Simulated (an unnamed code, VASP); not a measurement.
# Al (Al slab, plane (1, 1, 2)) in two plane-wave programs, part 3 of 3

Aim: how closely do two programs agree when they are given the same cell, functional and k mesh? Of the first pair: The structure shown is the start of the unnamed-code relaxation below; VASP solves that cell, so the two are compared at the walk's first step.

VASP 6.6.1 and the unnamed code.

So far. Step 5 (unnamed code: relaxation, PBE): This is the run of step 2 again, met here at its other cell. Step 7 (Side by side): The forces differ by 0.3 meV/Å r.m.s., which is 0.8 % of the r.m.s. force of 0.038 eV/Å (both taken over all components). Where the cell holds vacuum, a pressure given here is an average over it and none of the material.

## (8) the unnamed code: relaxation, PBE

Level of this step: the unnamed code beside VASP: Kohn-Sham DFT, plane waves, PBE (unnamed code).

The two programs are compared at the cell with which this relaxation starts, whose forces are those of its first step. This pair takes another cell of the material, with 25 atoms against 24 for the pair before.

The structure compared here is the start of the unnamed-code relaxation; VASP solves that cell, so the two are compared at the walk's first step.

Contents of input.yaml:

```yaml
crystal:
  lattice:
    - [2.862347037, 0.0, 0.0]
    - [0.0, 7.0112897075, 0.0]
    - [0.0, 0.0, 30.8546335726]
  atoms:
    - { symbol: Al, position: [0.0, 0.3333333334, 0.1620502149] }
    - { symbol: Al, position: [0.5, 0.0, 0.1888302579] }
    - { symbol: Al, position: [0.0, 0.6666666667, 0.215610301] }
    - { symbol: Al, position: [0.5, 0.3333333334, 0.2423903441] }
    - { symbol: Al, position: [1.0, 0.0, 0.2691703872] }
    - { symbol: Al, position: [0.5, 0.6666666667, 0.2959504302] }
    - { symbol: Al, position: [0.0, 0.3333333334, 0.3227304733] }
    - { symbol: Al, position: [0.5, 0.0, 0.3495105164] }
    - { symbol: Al, position: [0.0, 0.6666666667, 0.3762905595] }
    - { symbol: Al, position: [0.5, 0.3333333333, 0.4030706026] }
    - { symbol: Al, position: [0.0, 0.0, 0.4298506456] }
    - { symbol: Al, position: [0.0, 0.5, 0.4573991822] }
    - { symbol: Al, position: [0.5, 0.8333333333, 0.4841792252] }
    - { symbol: Al, position: [0.0, 0.1666666667, 0.5109592683] }
    - { symbol: Al, position: [0.5, 0.5, 0.5377393114] }
    - { symbol: Al, position: [0.0, 0.8333333334, 0.5645193545] }
    - { symbol: Al, position: [0.5, 0.1666666667, 0.5912993975] }
    - { symbol: Al, position: [1.0, 0.5, 0.6180794406] }
    - { symbol: Al, position: [0.5, 0.8333333334, 0.6448594837] }
    - { symbol: Al, position: [0.0, 0.1666666667, 0.6716395268] }
    - { symbol: Al, position: [0.5, 0.5, 0.6984195699] }
    - { symbol: Al, position: [0.0, 0.8333333334, 0.7251996129] }
    - { symbol: Al, position: [0.5, 0.1666666667, 0.751979656] }
    - { symbol: Al, position: [1.0, 0.5000000001, 0.7787596991] }
    - { symbol: Al, position: [0.5, 0.8333333334, 0.8055397422] }
kpoints:
  mp_grid: { grid: [8, 4, 1] }
hamiltonian:
  xc: pbe
  pseudopotentials: { kind: paw, paw: { folder: soft_1 } }
scf:
  occupations: { method: fermi_dirac, width: 0.1 }
relax:
  f_tol: 0.03
  max_steps: 80
  constraints: [{ sites: [0, 1, 2, 3] }]
```

On the command line:

```console
dft run input.yaml --threads 4 --pin off --max-ram 15360MiB --backend cpu --events-out ev --progress --plain --runs-dir out
```

Numbers of over 12 decimals in the logs are rounded to 6 here.

Output:

```text
[...]
Crystal: 25 atoms, lattice volume = 619.214 Å³
Basis set: ecut = 420 eV, 12125 PW (Γ), exchange–correlation on 40×96×432 points (8 copies of the dense FFT grid, shifted against one another)
Bands: 63, of which v1, the nominal top of the filled ones, is band 38 counted from 1 (37 counted from 0)
Symmetry: 2 space group operations
[...]
k-points: 15 of 32 (time reversal used)
[...]
- { symbol: Al, position: [0.5, 0.3333333334, 0.2423903441] }
    - { symbol: Al, position: [1.0, 0.00105065, 0.269548] }
    - { symbol: Al, position: [0.5, 0.667112, 0.296414] }
    - { symbol: Al, position: [0.0, 0.334069, 0.321205] }
    - { symbol: Al, position: [0.5, -0.0021225, 0.349206] }
[...]
- { symbol: Al, position: [0.0, 0.825834, 0.731168] }
    - { symbol: Al, position: [0.5, 0.160336, 0.762444] }
    - { symbol: Al, position: [1.0, 0.493639, 0.784658] }
    - { symbol: Al, position: [0.5, 0.821073, 0.810547] }
[key lines of the parts left out:]
SCF converged after 6 iterations
Free energy (F): -13434.906077 eV
Fermi energy:    3.929429 eV
```

Run time: 60 s. Hardware: 4 threads of Arm Neoverse V1, shared host; peak memory 1.2 GiB.

## (9) VASP: single point, PBE, start cell, pair 3

The same cell, functional, mesh and smearing now go to VASP, with its own data sets.

Contents of INCAR:

```
SYSTEM = Al
PREC = Accurate
ENCUT = 400
EDIFF = 1E-06
NELM = 120
ISMEAR = -1
SIGMA = 0.1
LREAL = .FALSE.
ALGO = Normal
GGA = PE
NBANDS = 56
LORBIT = 11
LWAVE = .FALSE.
LCHARG = .FALSE.
ISIF = 2
LASPH = .TRUE.
GGA_COMPAT = .FALSE.
KPAR = 4
```

Contents of POSCAR:

```
Al
1.0
    2.8623470370      0.0000000000      0.0000000000
    0.0000000000      7.0112897075      0.0000000000
    0.0000000000      0.0000000000     30.8546335726
Al
25
Direct
    0.0000000000      0.3333333948      0.1620502149
    0.5000000000      0.0000000000      0.1888302445
    0.0000000000      0.6666666469      0.2156103065
    0.5000000000      0.3333333948      0.2423903360
    0.0000000000      0.0000000000      0.2691703980
    0.5000000000      0.6666666469      0.2959504276
    0.0000000000      0.3333333948      0.3227304572
    0.5000000000      0.0000000000      0.3495105192
    0.0000000000      0.6666666469      0.3762905488
    0.5000000000      0.3333333948      0.4030706108
    0.0000000000      0.0000000000      0.4298506404
    0.0000000000      0.5000000209      0.4573991769
    0.5000000000      0.8333332730      0.4841792389
    0.0000000000      0.1666666261      0.5109592685
    0.5000000000      0.5000000209      0.5377392981
    0.0000000000      0.8333332730      0.5645193601
    0.5000000000      0.1666666261      0.5912993897
    0.0000000000      0.5000000209      0.6180794517
    0.5000000000      0.8333332730      0.6448594813
    0.0000000000      0.1666666261      0.6716395108
    0.5000000000      0.5000000209      0.6984195728
    0.0000000000      0.8333332730      0.7251996024
    0.5000000000      0.1666666261      0.7519796644
    0.0000000000      0.5000000209      0.7787596940
    0.5000000000      0.8333332730      0.8055397560
```

Contents of KPOINTS:

```
Automatic mesh
0
Gamma
8 4 1
0 0 0
```

Potentials, in the order of the species: Al (PBE family, release 64).

On the command line:

```console
mpirun -np 4 vasp_std
```

Output:

```text
[banner, memory and clock lines left out]
running    4 mpi-ranks, on    1 nodes
[...]
[... a notice as in an earlier step ...]

 LDA part: xc-table for (Slater+PW92), standard interpolation
 POSCAR, INCAR and KPOINTS ok, starting setup
[...]
entering main loop
       N       E                     dE             d eps       ncg     rms          rms(c)
DAV:   1     0.138544691754E+03    0.13854E+03   -0.21524E+04  1680   0.833E+02
DAV:   2    -0.787566128101E+02   -0.21730E+03   -0.20241E+03  2104   0.143E+02
DAV:   3    -0.925883552434E+02   -0.13832E+02   -0.13281E+02  2376   0.328E+01
DAV:   4    -0.930659979386E+02   -0.47764E+00   -0.47423E+00  2560   0.683E+00
[...]
DAV:  24    -0.904628088479E+02   -0.29145E-04   -0.19828E-06  1448   0.355E-03    0.117E-02
DAV:  25    -0.904628150049E+02   -0.61570E-05   -0.70262E-07  1424   0.213E-03    0.144E-02
DAV:  26    -0.904628159675E+02   -0.96255E-06   -0.27329E-07  1288   0.198E-03
   1 F= -.90462816E+02 E0= -.90299645E+02  d E =-.326343E+00
```

Parts of OUTCAR (step 9):

```text
  Total       -0.5461762     -3.5244107      4.2064746      0.0000000     -0.2838328      0.0000000
  in kB       -1.4131973     -9.1191950     10.8839931      0.0000000     -0.7343999      0.0000000
  external PRESSURE =       0.1172003 kB  Pullay stress =       0.0000000 kB

 POSITION                                       TOTAL-FORCE (eV/Angst)
 -----------------------------------------------------------------------------------
      0.00000      2.33710      5.00000         0.000000     -0.037982      0.112326
      1.43117      0.00000      5.82629         0.000000      0.010323      0.029036
      0.00000      4.67419      6.65258         0.000000      0.073003     -0.227683
      1.43117      2.33710      7.47886         0.000000     -0.054761      0.138474
      0.00000      0.00000      8.30515         0.000000      0.024515      0.093415
      1.43117      4.67419      9.13144         0.000000     -0.001379     -0.027837
      0.00000      2.33710      9.95773         0.000000     -0.004221     -0.148273
      1.43117      0.00000     10.78402         0.000000     -0.054623      0.038594
      0.00000      4.67419     11.61031         0.000000      0.141968     -0.161722
      1.43117      2.33710     12.43660         0.000000     -0.938767     -1.308637
      0.00000      0.00000     13.26288         0.000000      0.854370     -1.518376
      0.00000      3.50565     14.11288         0.000000      0.819452      1.549549
      1.43117      5.84274     14.93917         0.000000     -0.938763      1.325636
      0.00000      1.16855     15.76546         0.000000      0.169400      0.131207
[...]
-----------------------------------------------------------------------------------
    total drift:                                0.000000     -0.000050     -0.000002

  FREE ENERGIE OF THE ION-ELECTRON SYSTEM (eV)
  ---------------------------------------------------
  free  energy   TOTEN  =       -90.4628159675 eV

  energy  without entropy=      -90.1364730803  energy(sigma->0) =      -90.29964452

[... 3 further parts left out ...]
[key lines of the parts left out:]
E-fermi :   3.9727
```

## (10) Differences

Forces on 7 of the 25 atoms, those with the largest forces and the largest differences (eV/Å; atoms numbered as in POSCAR):

```
atom        unnamed x, y, z           VASP x, y, z
 Al3   0.000, 0.073, -0.227   0.000, 0.073, -0.228
 Al9   0.000, 0.142, -0.161   0.000, 0.142, -0.162
Al10  0.000, -0.938, -1.306  0.000, -0.939, -1.309
Al11   0.000, 0.853, -1.516   0.000, 0.854, -1.518
Al12    0.000, 0.818, 1.547    0.000, 0.819, 1.550
Al13   0.000, -0.938, 1.324   0.000, -0.939, 1.326
Al23    0.000, 0.057, 0.210    0.000, 0.057, 0.210
```

The forces differ by 0.7 meV/Å r.m.s., which is 0.2 % of the r.m.s. force of 0.395 eV/Å (both taken over all components).

## (11) Results

| Item | Value |
| --- | --- |
| r.m.s. force difference (single point, PBE, start cell, pair 1) | 0.26 meV/Å |
| r.m.s. force difference (single point, PBE, relaxed atoms in a fixed cell, pair 2) | 0.3 meV/Å |
| r.m.s. force difference (single point, PBE, start cell, pair 3) | 0.17 % of the r.m.s. force |

What this shows: The r.m.s. force difference is 0.17 % of the r.m.s. force (single point, PBE, start cell, pair 3), within the 3 % picked in this series as the mark of a large difference. 1 further pair of this series is not shown here. How closely two codes agree says nothing of how well the functional describes the real material.

[Lines on the potential files, build, host, timing and source positions are cut from VASP's logs without a mark.]

[Logs are printed without paths, hosts, clocks, repeated set-up lines and the standing remarks that a program may print on its own settings, such as how far it seeks lower states.]

[Hosts, paths, dates, database ids (printed as entryN), source tags and the programs' standing remarks are cut or masked in the printed files.]

[VASP runs that did not converge can be left out without a line of their own.]
